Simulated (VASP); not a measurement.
# LuSe (I4/mmm) in VASP: a series of runs, part 2 of 3

VASP 6.6.1. Earlier steps stand in the parts before.

**3. Single point, PBEsol (20.10 Å³/atom)**

The input, INCAR:

```
SYSTEM = LuSe
PREC     = Accurate       ! precision mode
ENCUT    = 520            ! plane-wave cutoff, eV
EDIFF    = 1E-6           ! SCF threshold, eV
ISMEAR   = 0              ! smearing method
SIGMA    = 0.15           ! smearing width, eV
LREAL    = .FALSE.        ! projectors in reciprocal space
LASPH    = .TRUE.         ! aspherical terms in the spheres
NELM     = 80             ! most SCF steps
ALGO     = Normal         ! electronic algorithm
ISIF     = 2              ! what is computed and relaxed
LWAVE    = .FALSE.        ! write WAVECAR
LCHARG   = .FALSE.        ! write CHGCAR
GGA      = PS             ! functional
NBANDS   = 22             ! bands
```

The input, KPOINTS:

```
Automatic mesh
0
G
  16 16 16
  0 0 0
```

The input, POSCAR:

```
LuSe
1.0
    0.0000000000      2.7927169753      2.5776777682
    2.7927169753      0.0000000000      2.5776777682
    2.7927169753      2.7927169753      0.0000000000
Lu Se
1 1
Direct
    0.5000000000      0.5000000000      0.5000000000
    0.0000000000      0.0000000000      0.0000000000
```

Potentials or basis: VASP PAW PBE potentials, release 64 (Lu, Se).

Launch:

```sh
$ cat potpaw_PBE.64/Lu/POTCAR potpaw_PBE.64/Se/POTCAR > POTCAR
$ mpirun -np 1 vasp_std > vasp.out
```

OUTCAR:

```text
SYSTEM = LuSe
   PREC = Accurate
   ENCUT = 520
   EDIFF = 1E-6
   ISMEAR = 0
   LREAL = .FALSE.
   LASPH = .TRUE.
   NELM = 80
   ISIF = 2
   GGA = PS

 ion  position               nearest neighbor table
   1  0.500  0.500  0.500-   2 2.58   2 2.58   2 2.79   2 2.79   2 2.79   2 2.79
   2  0.000  0.000  0.000-   1 2.58   1 2.58   1 2.79   1 2.79   1 2.79   1 2.79

  LATTYP: Found a body centered tetragonal cell.
 ALAT       =     3.9494982223
 C/A-ratio  =     1.3053191181

  Lattice vectors:

 A1 = (   0.0000000000,  -2.7927169753,  -2.5776777682)
 A2 = (   0.0000000000,   2.7927169753,  -2.5776777682)
 A3 = (   2.7927169753,   0.0000000000,   2.5776777682)

Analysis of symmetry for initial positions (statically):
=====================================================================
 Subroutine PRICEL returns:
 Original cell was already a primitive cell.

 Routine SETGRP: Setting up the symmetry group for a
 body centered tetragonal supercell.

 Subroutine GETGRP returns: Found 16 space group operations
 (whereof 16 operations were pure point group operations)
 out of a pool of 16 trial point group operations.

The static configuration has the point symmetry D_4h.

[... 157 lines left out ...]

  energy without entropy =      -11.79829217  energy(sigma->0) =      -11.80272153

 E-fermi :   6.2390     XC(G=0): -11.6229

 val. band max:        6.2237567139   @ k =   0.2500   0.0625   0.0000
 cond. band min:       6.2501721509   @ k =   0.1250  -0.0000   0.0625
 fundamental gap:      0.0264154371
 Fermi energy:         6.2389567115

 k-point     1 :       0.0000    0.0000    0.0000
  band No.  band energies     occupation
      1     -50.8623      2.00000
      2     -21.5866      2.00000
      3     -21.5426      2.00000
      4     -21.5426      2.00000
      5      -9.9504      2.00000
      6       0.1425      2.00000
[... 589 lines left out ...]
     21       8.3664      0.00000
     22      13.3952      0.00000

 [... further k-points ...]

------------------------ aborting loop because EDIFF is reached ----------------------------------------

  FORCE on cell =-STRESS in cart. coord.  units (eV):
  Direction    XX          YY          ZZ          XY          YZ          ZX
  --------------------------------------------------------------------------------------
  -------------------------------------------------------------------------------------
  Total        0.0849425      0.0849425      6.8074399      0.0000000      0.0000000     -0.0000000
  in kB        3.3847213      3.3847213    271.2576066      0.0000000      0.0000000     -0.0000000
  external PRESSURE =      92.6756830 kB  Pullay stress =       0.0000000 kB

 VOLUME and BASIS-vectors are now :
 -----------------------------------------------------------------------------
  energy-cutoff  :      520.00
  volume of cell :       40.21
      direct lattice vectors                 reciprocal lattice vectors
     0.000000000  2.792716975  2.577677768    -0.179037118  0.179037118  0.193973043
     2.792716975  0.000000000  2.577677768     0.179037118 -0.179037118  0.193973043
     2.792716975  2.792716975  0.000000000     0.179037118  0.179037118 -0.193973043

 POSITION                                       TOTAL-FORCE (eV/Angst)
 -----------------------------------------------------------------------------------
      2.79272      2.79272      2.57768         0.000000      0.000000      0.000000
      0.00000      0.00000      0.00000        -0.000000     -0.000000      0.000000
 -----------------------------------------------------------------------------------
    total drift:                                0.000000      0.000000      0.000000

  FREE ENERGIE OF THE ION-ELECTRON SYSTEM (eV)
  ---------------------------------------------------
  free  energy   TOTEN  =       -11.8071508992 eV

  energy  without entropy=      -11.7982921703  energy(sigma->0) =      -11.80272153
```

OSZICAR:

```text
N       E                     dE             d eps       ncg     rms          rms(c)
DAV:   1     0.140882868938E+03    0.14088E+03   -0.12371E+04 20626   0.436E+03
DAV:   2     0.187436384145E+01   -0.13901E+03   -0.13156E+03 17424   0.495E+02
DAV:   3    -0.114837222719E+02   -0.13358E+02   -0.13124E+02 21306   0.894E+01
DAV:   4    -0.120191530750E+02   -0.53543E+00   -0.53035E+00 21548   0.149E+01
DAV:   5    -0.120348384998E+02   -0.15685E-01   -0.15678E-01 20248   0.238E+00    0.664E+00
DAV:   6    -0.118446343221E+02    0.19020E+00   -0.38916E-01 26028   0.273E+01    0.374E+00
DAV:   7    -0.118097392669E+02    0.34895E-01   -0.17548E-01 23664   0.442E+00    0.985E-01
DAV:   8    -0.118072106806E+02    0.25286E-02   -0.14682E-02 25238   0.233E+00    0.171E-01
DAV:   9    -0.118071172493E+02    0.93431E-04   -0.14852E-03 24034   0.450E-01    0.715E-02
DAV:  10    -0.118071492430E+02   -0.31994E-04   -0.97328E-05 22736   0.128E-01    0.215E-02
DAV:  11    -0.118071509565E+02   -0.17135E-05   -0.10397E-05 25986   0.461E-02    0.632E-03
DAV:  12    -0.118071508992E+02    0.57310E-07   -0.92537E-07 12488   0.105E-02
   1 F= -.11807151E+02 E0= -.11802722E+02  d E =-.885873E-02
```

stdout:

```text
POSCAR found type information on POSCAR LuSe
 POSCAR found :  2 types and       2 ions
 scaLAPACK will be used
 -----------------------------------------------------------------------------
|                                                                             |
|                                                                             |
|     You enforced a specific xc type in the INCAR file but a different       |
|     I HOPE YOU KNOW WHAT YOU ARE DOING!                                     |
|                                                                             |
 -----------------------------------------------------------------------------

 LDA part: xc-table for (Slater+PW92), standard interpolation
 POSCAR, INCAR and KPOINTS ok, starting setup
 FFT: planning ... GRIDC
 FFT: planning ... GRID_SOFT
 FFT: planning ... GRID
 WAVECAR not read
 entering main loop
```

It took 5 min on 1 thread of Intel Xeon Platinum 8259CL at 2.50GHz (Skylake/Cascade Lake), shared host; peak memory 0.44 GiB.

What came out:

```
Free energy            : -11.8072 eV
Pressure               : 9.3 GPa
Band gap on the k mesh : zero (an odd number of electrons rules out a gap without spin polarisation)
```

Caveat: the stress differs along the axes, from 0 to 27 GPa; the PAW data sets were made with another functional, which shifts forces and pressure a little; spin-orbit coupling is left out, which moves the levels of the heavy elements; an odd number of electrons without spin polarisation forces a metal; a magnetic or distorted state may lie lower.

**4. Single point, PBEsol (20.25 Å³/atom)**

This run uses another cell than the first one, of 20.25 Å³/atom.

The input, INCAR:

```
ALGO = Normal
EDIFF = 1E-7
ENCUT = 520
GGA = PS
ISIF = 2
ISMEAR = 0
LASPH = True
LCHARG = False
LREAL = False
LWAVE = False
NBANDS = 22
NELM = 80
PREC = Accurate
SIGMA = 0.15
```

The input, KPOINTS:

```
k-points
0
Gamma
  16 16 16
```

The input, POSCAR:

```
LuSe
1.0
    0.0000000000      2.7744960776      2.6302222816
    2.7744960776      0.0000000000      2.6302222816
    2.7744960776      2.7744960776      0.0000000000
Lu Se
1 1
Direct
    0.5000000000      0.5000000000      0.5000000000
    0.0000000000      0.0000000000      0.0000000000
```

Potentials or basis: VASP PAW PBE potentials, release 64 (Lu, Se).

Launch:

```sh
$ cat potpaw_PBE.64/Lu/POTCAR potpaw_PBE.64/Se/POTCAR > POTCAR
$ mpirun -np 1 vasp_std > vasp.out
```

OUTCAR:

```text
EDIFF = 1E-7
   ENCUT = 520
   GGA = PS
   ISIF = 2
   ISMEAR = 0
   LASPH = True
   LREAL = False
   NELM = 80
   PREC = Accurate

 ion  position               nearest neighbor table
   1  0.500  0.500  0.500-   2 2.63   2 2.63   2 2.77   2 2.77   2 2.77   2 2.77
   2  0.000  0.000  0.000-   1 2.63   1 2.63   1 2.77   1 2.77   1 2.77   1 2.77

  LATTYP: Found a body centered tetragonal cell.
 ALAT       =     3.9237299817
 C/A-ratio  =     1.3406744571

  Lattice vectors:

 A1 = (   0.0000000000,  -2.7744960776,  -2.6302222816)
 A2 = (   0.0000000000,   2.7744960776,  -2.6302222816)
 A3 = (   2.7744960776,   0.0000000000,   2.6302222816)

Analysis of symmetry for initial positions (statically):
=====================================================================
 Subroutine PRICEL returns:
 Original cell was already a primitive cell.

 Routine SETGRP: Setting up the symmetry group for a
 body centered tetragonal supercell.

 Subroutine GETGRP returns: Found 16 space group operations
 (whereof 16 operations were pure point group operations)
 out of a pool of 16 trial point group operations.

The static configuration has the point symmetry D_4h.

Analysis of symmetry for dynamics (positions and initial velocities):
=====================================================================
 Subroutine PRICEL returns:
 Original cell was already a primitive cell.

 Routine SETGRP: Setting up the symmetry group for a
 body centered tetragonal supercell.

 Subroutine GETGRP returns: Found 16 space group operations
 (whereof 16 operations were pure point group operations)
 out of a pool of 16 trial point group operations.

The dynamic configuration has the point symmetry D_4h.

 Subroutine INISYM returns: Found 16 space group operations
 (whereof 16 operations are pure point group operations),
 and found     1 'primitive' translations

----------------------------------------------------------------------------------------

                                     Primitive cell

  volume of cell :      40.4940

  direct lattice vectors                    reciprocal lattice vectors
     0.000000000  2.774496078  2.630222282    -0.180212906  0.180212906  0.190098002
     2.774496078  0.000000000  2.630222282     0.180212906 -0.180212906  0.190098002
     2.774496078  2.774496078  0.000000000     0.180212906  0.180212906 -0.190098002

  length of vectors
     3.823074383  3.823074383  3.923729982     0.317947532  0.317947532  0.317947532

  position of ions in fractional coordinates (direct lattice)
     0.500000000  0.500000000  0.500000000
     0.000000000  0.000000000  0.000000000

  ion indices of the primitive-cell ions
   primitive index   ion index
                 1           1
                 2           2

----------------------------------------------------------------------------------------

 KPOINTS: k-points

Automatic generation of k-mesh.
 Grid dimensions read from file:
 generate k-points for:   16   16   16

 Generating k-lattice:

  Cartesian coordinates                     Fractional coordinates (reciprocal lattice)
    -0.011263307  0.011263307  0.011881125     0.062500000  0.000000000  0.000000000
     0.011263307 -0.011263307  0.011881125     0.000000000  0.062500000  0.000000000
     0.011263307  0.011263307 -0.011881125    -0.000000000 -0.000000000  0.062500000

  Length of vectors
     0.019871721  0.019871721  0.019871721

  Shift w.r.t. Gamma in fractional coordinates (k-lattice)
     0.000000000  0.000000000  0.000000000

 Subroutine IBZKPT returns following result:
 ===========================================

 Found    349 irreducible k-points:

 Following reciprocal coordinates:
            Coordinates               Weight
  0.000000  0.000000  0.000000      1.000000
  0.062500 -0.000000  0.000000      8.000000
  0.125000 -0.000000  0.000000      8.000000
  0.187500 -0.000000  0.000000      8.000000
  0.250000 -0.000000  0.000000      8.000000
  0.312500 -0.000000  0.000000      8.000000
[... 16 lines left out ...]
 -0.125000  0.062500  0.000000      8.000000
 -0.062500  0.062500  0.000000      4.000000
 [... further k-points ...]
   k-points           NKPTS =    349   k-points in BZ     NKDIM =    349   number of bands    NBANDS=     22
   number of dos      NEDOS =    301   number of ions     NIONS =      2
   total plane-waves  NPLWV =  23520
   dimension x,y,z NGX =    28 NGY =   28 NGZ =   30
   dimension x,y,z NGXF=    56 NGYF=   56 NGZF=   60
   ions per type =               1   1
   NGX,Y,Z   is equivalent  to a cutoff of  12.18, 12.18, 12.71 a.u.
   NGXF,Y,Z  is equivalent  to a cutoff of  24.35, 24.35, 25.42 a.u.
 SYSTEM =  unknown system
   PREC   = accura    normal or accurate (medium, high low for compatibility)
   ISTART =      0    job   : 0-new  1-cont  2-samecut
   ICHARG =      2    charge: 1-file 2-atom 10-const
   ISPIN  =      1    spin polarized calculation?
   LNONCOLLINEAR =      F non collinear calculations
   LSORBIT =      F    spin-orbit coupling
   LASPH  =      T    aspherical Exc in radial PAW
   ENCUT  =  520.0 eV  38.22 Ry    6.18 a.u.   7.11  7.11  7.30*2*pi/ulx,y,z
   NELM   =     80;   NELMIN=  2; NELMDL= -5     # of ELM steps
   EDIFF  = 0.1E-06   stopping-criterion for ELM
   LREAL  =      F    real-space projection
   EDIFFG = 0.1E-05   stopping-criterion for IOM
   NSW    =      0    number of steps for IOM
   IBRION =     -1    ionic relax: 0-MD 1-quasi-New 2-CG
   NFREE  =      0    steps in history (QN), initial steepest desc. (CG)
   ISIF   =      2    stress and relaxation
   ISYM   =      2    0-nonsym 1-usesym 2-fastsym
   POTIM  = 0.5000    time-step for ionic-motion
   TEBEG  =    0.0;   TEEND  =   0.0 temperature during run
   PSTRESS=    0.0 pullay stress
   NELECT =      31.0000    total number of electrons
   NUPDOWN=      -1.0000    fix difference up-down
   EMIN   =  10.00;   EMAX   =-10.00  energy-range for DOS
   EFERMI =   0.00;   METHOD = LEGACY
   ISMEAR =     0;   SIGMA  =   0.15  broadening in eV -4-tet -1-fermi 0-gaus
   EFERMI_NEDOS =   21; number of points for ismear=-14 and -15
   IALGO  =     38    algorithm
   IMIX   =      4    mixing-type and parameters
     AMIX     =   0.40;   BMIX     =  1.00
     AMIX_MAG =   1.60;   BMIX_MAG =  1.00
  volume/ion in A,a.u.               =      20.25       136.63
  Fermi-wavevector in a.u.,A,eV,Ry     =   1.497609  2.830071 30.515600  2.242833
  Thomas-Fermi vector in A             =   2.609475
   LORBIT       =      0    0 simple, 1 ext, 2 COOP (PROOUT), +10 PAW based schemes
   GGA     = PS    functional components
   LHFCALC =     F    Hartree Fock is set to
   AEXX    =    0.0000 exact exchange contribution
   IVDW    =     0    specifies the selected vdW correction
   LEPSILON=     F    determine dielectric tensor
   LRPA    =     F    only Hartree local field effects (RPA)
 non-spin polarized calculation
 Gauss-broadening in eV      SIGMA  =   0.15
  energy-cutoff  :      520.00
  volume of cell :       40.49
 maximum number of plane-waves:      1114
   NGX = 15   NGY = 15   NGZ = 15

 number of electron      31.0000001 magnetization

 Free energy of the ion-electron system (eV)
  ---------------------------------------------------
  ext. energy  EPLUGINS =         0.00000000
  ---------------------------------------------------
  free energy    TOTEN  =       -11.91819292 eV

  energy without entropy =      -11.90929929  energy(sigma->0) =      -11.91374610

 E-fermi :   6.2005     XC(G=0): -11.5920

 val. band max:        6.1804918908   @ k =  -0.1250   0.0625   0.1875
 cond. band min:       6.2035775762   @ k =  -0.3125   0.3750   0.0625
 fundamental gap:      0.0230856854
 Fermi energy:         6.2004900293

 k-point     1 :       0.0000    0.0000    0.0000
  band No.  band energies     occupation
      1     -50.9332      2.00000
      2     -21.6345      2.00000
      3     -21.6141      2.00000
      4     -21.6141      2.00000
      5      -9.9548      2.00000
      6       0.0880      2.00000
[... 14 lines left out ...]
     21       7.6974      0.00000
     22      12.8293      0.00000
[... 552 lines left out ...]
  band No.  band energies     occupation
      1     -50.9325      2.00000
      2     -21.6413      2.00000
      3     -21.6354      2.00000
      4     -21.6152      2.00000
      5      -9.8389      2.00000
      6       0.0636      2.00000
[... 14 lines left out ...]
     21       7.9387      0.00000
     22      13.3216      0.00000

 [... further k-points ...]

------------------------ aborting loop because EDIFF is reached ----------------------------------------

  FORCE on cell =-STRESS in cart. coord.  units (eV):
  Direction    XX          YY          ZZ          XY          YZ          ZX
  --------------------------------------------------------------------------------------
  -------------------------------------------------------------------------------------
  Total        0.4430469      0.4430469      4.5800934      0.0000000     -0.0000000     -0.0000000
  in kB       17.5295038     17.5295038    181.2150392      0.0000000     -0.0000000     -0.0000000
  external PRESSURE =      72.0913490 kB  Pullay stress =       0.0000000 kB

 VOLUME and BASIS-vectors are now :
 -----------------------------------------------------------------------------
  energy-cutoff  :      520.00
  volume of cell :       40.49
      direct lattice vectors                 reciprocal lattice vectors
     0.000000000  2.774496078  2.630222282    -0.180212906  0.180212906  0.190098002
     2.774496078  0.000000000  2.630222282     0.180212906 -0.180212906  0.190098002
     2.774496078  2.774496078  0.000000000     0.180212906  0.180212906 -0.190098002

 POSITION                                       TOTAL-FORCE (eV/Angst)
 -----------------------------------------------------------------------------------
      2.77450      2.77450      2.63022        -0.000000     -0.000000      0.000000
      0.00000      0.00000      0.00000         0.000000      0.000000      0.000000
 -----------------------------------------------------------------------------------
    total drift:                                0.000000      0.000000      0.000000

  FREE ENERGIE OF THE ION-ELECTRON SYSTEM (eV)
  ---------------------------------------------------
  free  energy   TOTEN  =       -11.9181929150 eV

  energy  without entropy=      -11.9092992943  energy(sigma->0) =      -11.91374610
```

stdout:

```text
POSCAR found type information on POSCAR LuSe
 POSCAR found :  2 types and       2 ions
 scaLAPACK will be used
 -----------------------------------------------------------------------------
|                                                                             |
|                                                                             |
|     You enforced a specific xc type in the INCAR file but a different       |
|     I HOPE YOU KNOW WHAT YOU ARE DOING!                                     |
|                                                                             |
 -----------------------------------------------------------------------------

 LDA part: xc-table for (Slater+PW92), standard interpolation
 POSCAR, INCAR and KPOINTS ok, starting setup
 FFT: planning ... GRIDC
 FFT: planning ... GRID_SOFT
 FFT: planning ... GRID
 WAVECAR not read
 entering main loop
```

Wall time 4.8 min (1 thread of Intel Xeon Platinum 8488C (Sapphire Rapids), shared host); peak memory 0.44 GiB.

What came out:

| Quantity | Value |
| --- | --- |
| Free energy | -11.9182 eV |
| Pressure | 7.2 GPa |
| Band gap on the k mesh | zero (an odd number of electrons rules out a gap without spin polarisation) |

Levels at points of the mesh, in eV from the Fermi level:
| k point | band 12 | band 13 | band 14 | band 15 | band 16 | band 17 | band 18 | band 19 | band 20 | band 21 |
| --- | --- | --- | --- | --- | --- | --- | --- | --- | --- | --- |
| (0.00, 0.00, 0.00) | -5.88 | -2.86 | -2.86 | -2.66 | -0.49 | -0.49 | 0.05 | 0.21 | 0.52 | 1.50 |
| (0.50, 0.00, 0.00) | -5.88 | -5.88 | -5.37 | -5.36 | 1.74 | 2.73 | 2.93 | 3.04 | 5.52 | 6.24 |
| (0.50, 0.50, 0.00) | -5.88 | -5.83 | -4.17 | -4.17 | -2.67 | 1.41 | 2.23 | 3.98 | 3.98 | 4.89 |
| (0.50, 0.00, 0.50) | -5.91 | -5.88 | -3.88 | -3.84 | -2.64 | 1.39 | 2.17 | 3.87 | 4.25 | 4.69 |

Caveat: the stress differs along the axes, from 2 to 18 GPa; the PAW data sets were made with another functional, which shifts forces and pressure a little; spin-orbit coupling is left out, which moves the levels of the heavy elements; an odd number of electrons without spin polarisation forces a metal; a magnetic or distorted state may lie lower.

(Continued in part 3 of 3.)

The gap in the log of VASP goes by the Fermi energy; the results here count the filled bands.